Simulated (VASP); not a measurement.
Computed with PBE GGA, VASP's PBE PAW potentials (set 64) (plane waves; VASP).

A VASP calculation is set up with these files.

### INCAR
```
! general
SYSTEM = KCl
PREC   = Accurate
ENCUT  = 480
LREAL  = .FALSE.
LASPH  = .TRUE.   ! aspherical one-centre terms

! electronic loop
EDIFF  = 1E-7
NELM   = 100   ! most electronic steps
ALGO   = Normal

! smearing
ISMEAR = 0   ! Gaussian
SIGMA  = 0.05

! functional
GGA    = PE

! ions
ISIF   = 2   ! forces and stress, cell fixed

! output
LWAVE  = .FALSE.
LCHARG = .FALSE.
```

**KPOINTS**
```
Automatic mesh
0
Gamma
8 8 8
0 0 0
```

File POSCAR:
```
KCl
1
    0.0000000000     3.1680441404     3.1680441404
    3.1919840206    -0.0239398802     3.1919840206
    3.1919840206     3.1919840206    -0.0239398802
K Cl
1 1
Direct
  0.0000000000   0.0000000000   0.0000000000
  0.5000000000   0.5000000000   0.5000000000
```

POTCAR, in this order: K_sv Cl (PBE.64 set). Program: vasp_std.

Output

OUTCAR:
```
 ion  position               nearest neighbor table
   1  0.000  0.000  0.000-   2 3.19   2 3.19   2 3.19   2 3.19   2 3.19   2 3.19
   2  0.500  0.500  0.500-   1 3.19   1 3.19   1 3.19   1 3.19   1 3.19   1 3.19
  LATTYP: Found a body centered orthorhombic cell.
 ALAT       =     4.4802909896
 B/A-ratio  =     1.0151133502
 C/A-ratio  =     1.4249003148
 Subroutine PRICEL returns:
 Original cell was already a primitive cell.
 Subroutine GETGRP returns: Found  8 space group operations
The static configuration has the point symmetry D_2h.
The dynamic configuration has the point symmetry D_2h.
 Subroutine INISYM returns: Found  8 space group operations
 Subroutine IBZKPT returns following result:
 Found     95 irreducible k-points:

 Following reciprocal coordinates:
            Coordinates               Weight
  0.000000  0.000000  0.000000      1.000000
  0.125000  0.000000  0.000000      4.000000
  0.250000  0.000000  0.000000      4.000000
  0.375000  0.000000  0.000000      4.000000
  0.500000  0.000000  0.000000      2.000000
  0.000000  0.125000 -0.000000      4.000000
  0.125000  0.125000  0.000000      4.000000
  0.250000  0.125000  0.000000      8.000000
  0.375000  0.125000  0.000000      8.000000
  0.500000  0.125000  0.000000      8.000000
 -0.375000  0.125000 -0.000000      8.000000
 -0.250000  0.125000 -0.000000      8.000000
 -0.125000  0.125000 -0.000000      8.000000
  0.000000  0.250000 -0.000000      4.000000
  0.125000  0.250000  0.000000      8.000000
  0.250000  0.250000  0.000000      4.000000
  0.375000  0.250000  0.000000      8.000000
  0.500000  0.250000  0.000000      8.000000
 -0.375000  0.250000 -0.000000      8.000000
 -0.250000  0.250000 -0.000000      8.000000
 -0.125000  0.250000 -0.000000      8.000000
  0.000000  0.375000 -0.000000      4.000000
...
```

### OSZICAR
```
       N       E                     dE             d eps       ncg     rms          rms(c)
DAV:   1     0.101442419359E+03    0.10144E+03   -0.69498E+03  2280   0.112E+03
DAV:   2    -0.987696050634E+00   -0.10243E+03   -0.95119E+02  3012   0.267E+02
DAV:   3    -0.691554213734E+01   -0.59278E+01   -0.59016E+01  2928   0.597E+01
DAV:   4    -0.711340222871E+01   -0.19786E+00   -0.19767E+00  3936   0.101E+01
DAV:   5    -0.711458151360E+01   -0.11793E-02   -0.11792E-02  2988   0.806E-01    0.316E+00
DAV:   6    -0.681234040902E+01    0.30224E+00   -0.56590E-01  2752   0.405E+00    0.259E+00
DAV:   7    -0.679577689910E+01    0.16564E-01   -0.13631E-01  2900   0.222E+00    0.151E+00
DAV:   8    -0.680872608590E+01   -0.12949E-01   -0.21151E-02  3140   0.123E+00    0.182E-01
DAV:   9    -0.680965300362E+01   -0.92692E-03   -0.15075E-03  3012   0.265E-01    0.105E-01
DAV:  10    -0.681034683090E+01   -0.69383E-03   -0.68572E-04  2636   0.210E-01    0.124E-02
DAV:  11    -0.681035952201E+01   -0.12691E-04   -0.21201E-05  3272   0.334E-02    0.630E-03
DAV:  12    -0.681036329514E+01   -0.37731E-05   -0.57931E-06  2772   0.181E-02    0.306E-03
DAV:  13    -0.681036340976E+01   -0.11462E-06   -0.67685E-07  3040   0.655E-03    0.724E-04
DAV:  14    -0.681036351158E+01   -0.10181E-06   -0.86287E-08  2560   0.244E-03    0.137E-04
DAV:  15    -0.681036353526E+01   -0.23686E-07   -0.35499E-09  2136   0.506E-04
   1 F= -.68103635E+01 E0= -.68103635E+01  d E =-.564584E-11
```

### OUTCAR
```
------------------------ aborting loop because EDIFF is reached ----------------------------------------
  FORCE on cell =-STRESS in cart. coord.  units (eV):
  Direction    XX          YY          ZZ          XY          YZ          ZX
  --------------------------------------------------------------------------------------
  Total       -0.0084979     -0.0078294     -0.0078294      0.0000000      0.0401065      0.0000000
  in kB       -0.2093307     -0.1928646     -0.1928646      0.0000000      0.9879554      0.0000000
  external PRESSURE =      -0.1983533 kB  Pullay stress =       0.0000000 kB
  volume of cell :       65.04
      direct lattice vectors                 reciprocal lattice vectors
     0.000000000  3.168044140  3.168044140    -0.156642388  0.157826084  0.157826084
     3.191984021 -0.023939880  3.191984021     0.156642388 -0.155476316  0.155476316
     3.191984021  3.191984021 -0.023939880     0.156642388  0.155476316 -0.155476316
  FREE ENERGIE OF THE ION-ELECTRON SYSTEM (eV)
  ---------------------------------------------------
  free  energy   TOTEN  =        -6.8103635353 eV

  energy  without entropy=       -6.8103635353  energy(sigma->0) =       -6.81036354
```
(Selected blocks of OUTCAR.)

File OUTCAR:
```
 val. band max:       -1.9928505043   @ k =   0.0000   0.0000   0.0000

 cond. band min:       3.0334185971   @ k =   0.0000   0.0000   0.0000


 Fermi energy:        -1.7916275110

 k-point     1 :       0.0000    0.0000    0.0000
  band No.  band energies     occupation
      1     -29.3133      2.00000
      2     -14.0787      2.00000
      3     -12.7736      2.00000
      4     -12.7727      2.00000
      5     -12.7719      2.00000
      6      -2.0202      2.00000
      7      -2.0070      2.00000
      8      -1.9929      2.00000
      9       3.0334      0.00000
     10       6.2863      0.00000
     11       6.3457      0.00000
     12       6.4053      0.00000

 k-point     2 :       0.1250    0.0000    0.0000
  band No.  band energies     occupation
      1     -29.3121      2.00000
      2     -14.1064      2.00000
      3     -12.7745      2.00000
      4     -12.7731      2.00000
      5     -12.7388      2.00000
      6      -2.1758      2.00000
      7      -2.0665      2.00000
      8      -2.0483      2.00000
      9       3.3953      0.00000
     10       6.2525      0.00000
     11       6.4758      0.00000
     12       6.5562      0.00000

 k-point     3 :       0.2500    0.0000    0.0000
  band No.  band energies     occupation
      1     -29.3090      2.00000
      2     -14.1682      2.00000
      3     -12.7780      2.00000
      4     -12.7759      2.00000
      5     -12.6605      2.00000
      6      -2.5477      2.00000
      7      -2.1741      2.00000
      8      -2.1559      2.00000
      9       4.2595      0.00000
     10       6.1219      0.00000
     11       7.0137      0.00000
     12       7.0928      0.00000

 k-point     4 :       0.3750    0.0000    0.0000
  band No.  band energies     occupation
      1     -29.3059      2.00000
      2     -14.2242      2.00000
      3     -12.7814      2.00000
      4     -12.7788      2.00000
      5     -12.5875      2.00000
      6      -2.8656      2.00000
...
```

The compound is KCl in the rock salt structure. This cell was strained or had an atom moved on purpose.
